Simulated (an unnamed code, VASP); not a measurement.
## BeGeMo3 in VASP and in the unnamed code

File INCAR:

```
SYSTEM = BeGeMo3
  PREC = Accurate
  ENCUT = 600
  EDIFF = 1E-6
  ISMEAR = 0
  SIGMA = 0.1
  LREAL = .FALSE.
  LASPH = .TRUE.
  NELM = 60
  ALGO = Normal
  ISIF = 3
  LWAVE = .FALSE.
  LCHARG = .FALSE.
  GGA = PE
  IBRION = 2
  NSW = 90
  EDIFFG = -0.04
```

The input KPOINTS:

```
regular mesh
0
G
  4 4 4
  0 0 0
```

Contents of POSCAR:

```
BeGeMo3
1.0
    4.0388750106      0.0000000000      0.0000000000
    0.0000000000      4.0388750106      0.0000000000
    0.0000000000      0.0000000000      4.0388750106
Be Ge Mo
1 1 3
Direct
    0.0000000000      0.0000000000      0.0000000000
    0.5000000000      0.5000000000      0.5000000000
    0.0000000000      0.5000000000      0.5000000000
    0.5000000000      0.0000000000      0.5000000000
    0.5000000000      0.5000000000      0.0000000000
```

Input for the unnamed code:

```yaml
crystal:
  lattice:
    - [4.0388750106, 0.0, 0.0]
    - [0.0, 4.0388750106, 0.0]
    - [0.0, 0.0, 4.0388750106]
  atoms:
    - { symbol: Be, position: [0.0, 0.0, 0.0] }
    - { symbol: Ge, position: [0.5, 0.5, 0.5] }
    - { symbol: Mo, position: [0.0, 0.5, 0.5] }
    - { symbol: Mo, position: [0.5, 0.0, 0.5] }
    - { symbol: Mo, position: [0.5, 0.5, 0.0] }
basis:
  ecutwfc: 420
kpoints:
  mp_grid: { grid: [4, 4, 4] }
hamiltonian:
  xc: pbe
scf:
  occupations: { method: gaussian, width: 0.1 }
  lower_state_search: "off"
output:
  forces: true
  stress: true
  eigenvalues: true
relax:
  adjacent_minimum: "off"
  f_tol: 0.04
  max_steps: 70
  cell: { stress_tol: 0.4 }
```

Alike in both runs: task relaxation of cell and atoms; functional PBE; k mesh 4 × 4 × 4; occupations gaussian, width 0.1 eV; no spin polarisation.

|  | VASP | unnamed code |
| --- | --- | --- |
| version | VASP 6.6.1 | unnamed code |
| potentials or method | VASP PAW PBE potentials, release 64 (Be, Ge_d, Mo_sv) | scalar-relativistic, plane waves, PAW |
| plane-wave cutoff (eV) | 600 | 420 |
| valence electrons in the cell | 58 | 58 |

|  | VASP | unnamed code | unnamed code less VASP |
| --- | --- | --- | --- |
| gap on the k mesh at the Fermi level, each at its own relaxed structure (eV) | none | none | - |
| relaxed volume (Å³/atom) | 19.19 | 19.18 | -0.010 |
| relaxed cell length with the largest relative difference (Å) | 4.578 | 4.577 | -0.0008 |
| energy change over the relaxation (meV/atom) | -1555 | -1512 | +43.1 |

A gap of «none» marks a metal or a gap that the smearing closes.

Caveats: the k mesh is coarse (spacing up to 0.39 Å⁻¹), so the values aren't converged; the volume moved by over 15 % (VASP).

How long it took:

- unnamed code: 16 s of wall time on 1 thread of an Arm Neoverse V1, started by `dft run input.yaml --threads 1 --pin off --max-ram 2560MiB --backend cpu --events-out ev --progress --plain --runs-dir out`.

Each run was timed once on a shared host, so it is rough. The unnamed code's time covers its whole relaxation, of 7 steps. The unnamed code was a development build. These times show the scale of the cost.
